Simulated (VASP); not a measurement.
NaCr:

```
CELL_PARAMETERS angstrom
3.26383 0.00000 0.00000
0.00000 3.26383 0.00000
0.00000 0.00000 3.26383
ATOMIC_POSITIONS crystal
Na 0.50000 0.50000 0.50000
Cr 0.00000 0.00000 0.00000
```

The cell was built by a generator and needn't be a form met in nature.

- Program: VASP 6.6.1
- Task: relaxation of cell and atoms
- Functional: r2SCAN
- Dispersion: D3(BJ)
- Potentials or basis: VASP PAW PBE potentials, release 64 (Na_pv, Cr_pv)
- Cutoff: 600 eV
- k mesh: 8 × 8 × 8
- Occupations: methfessel-paxton, width 0.1 eV
- Spin: collinear spin, ferromagnetic start
- Starting moments: [0.0, 3.0] μB

At the start: pressure 14.7 GPa; volume 17.38 Å³/atom.

Problem. Where does the relaxation end?

Solution. Over 3 steps the energy falls by 295.5 meV/atom and the volume is 24.07 Å³/atom (+38.5 %); space group Pm-3m (No. 221, to 0.05 Å); moment 5.09 μB per cell.

The path:
```tsv
step	energy change (eV)	largest force (eV/Å)	pressure (GPa)	volume (Å³)
1	0.0000	0.0000	14.67	34.77
2	-0.4358	0.0000	3.88	43.41
3	-0.5911	0.0000	0.09	48.15
```

Final structure:
```xyz
2
Lattice="3.6379 0.0000 0.0000 0.0000 3.6379 0.0000 0.0000 0.0000 3.6379" Properties=species:S:1:pos:R:3 pbc="T T T"
Na    1.8190    1.8190    1.8190
Cr    0.0000    0.0000    0.0000
```

Caveat: the volume moved by over 15 % at a fixed basis, so the end points are rough; the PAW data sets were made with another functional, which shifts forces and pressure a little; pairwise dispersion overbinds metals, which lowers pressure and volume.

The r2SCAN+D3(BJ) cell relaxation behind this (2 atoms in its input) needed 9.8 min (wall time) on one MPI rank of Intel Xeon Platinum 8259CL (Skylake/Cascade Lake). The command was `mpirun -np 1 vasp_std > vasp.out`. The host was shared with other jobs.
